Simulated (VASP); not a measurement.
A VASP calculation is set up with these files.

**INCAR**
```
# general
SYSTEM  = Mn3Pt
PREC    = Accurate
ENCUT   = 300
LREAL   = F
LASPH   = T

# electronic loop
EDIFF   = 1E-6
NELM    = 100
ALGO    = Normal
LMAXMIX = 6

# smearing
ISMEAR  = -1
SIGMA   = 0.1

# functional
GGA     = PE

# spin
ISPIN   = 2
MAGMOM  = 0.0 3*4.0

# ions
ISIF    = 2

# output
LWAVE   = F
LCHARG  = F
LORBIT  = 11
```

POSCAR:
```
Mn3Pt
1.0
  3.8330000000   0.0000000000   0.0000000000
  0.0000000000   3.8330000000   0.0000000000
  0.0000000000   0.0000000000   3.8330000000
Pt Mn
1 3
direct
  0.0000000000   0.0000000000   0.0000000000
  0.0000000000   0.5000000000   0.5000000000
  0.5000000000   0.0000000000   0.5000000000
  0.5000000000   0.5000000000   0.0000000000
```

File KPOINTS:
```
K-points
0
G
7 7 7
0 0 0
```

POTCAR, in this order: Pt Mn_pv (PBE.64 set). Program: vasp_std.

Problem. Translate this PBE calculation to the unnamed code.

Solution. One equivalent input (not run):
Unnamed-code input:
```yaml
crystal:
  lattice:
    - [3.8330000, 0.0000000, 0.0000000]
    - [0.0000000, 3.8330000, 0.0000000]
    - [0.0000000, 0.0000000, 3.8330000]
  atoms:
    - { symbol: Pt, position: [0.0000000, 0.0000000, 0.0000000] }
    - { symbol: Mn, position: [0.0000000, 0.5000000, 0.5000000], spin: 4 }
    - { symbol: Mn, position: [0.5000000, 0.0000000, 0.5000000], spin: 4 }
    - { symbol: Mn, position: [0.5000000, 0.5000000, 0.0000000], spin: 4 }
kpoints:
  mp_grid: { grid: [7, 7, 7] }
hamiltonian:
  xc: pbe
  pseudopotentials: { kind: paw }
magnetization: { spin_polarized: true }
scf:
  occupations: { method: fermi_dirac, width: 0.1 }
  max_iter: 100
output: { forces: true, stress: true, eigenvalues: true }
```
What does not carry over: each code has its own PAW files, so the cut-off isn't converted (ENCUT is set for VASP's; basis.ecutwfc is left out, and the unnamed code then takes the one that its files recommend); the unnamed code stops its SCF on the density residual and VASP on the energy change (EDIFF).

The structure comes from a measured Mn3Pt entry of the Crystallography Open Database, whose conditions weren't checked. The cell was not relaxed at this level.
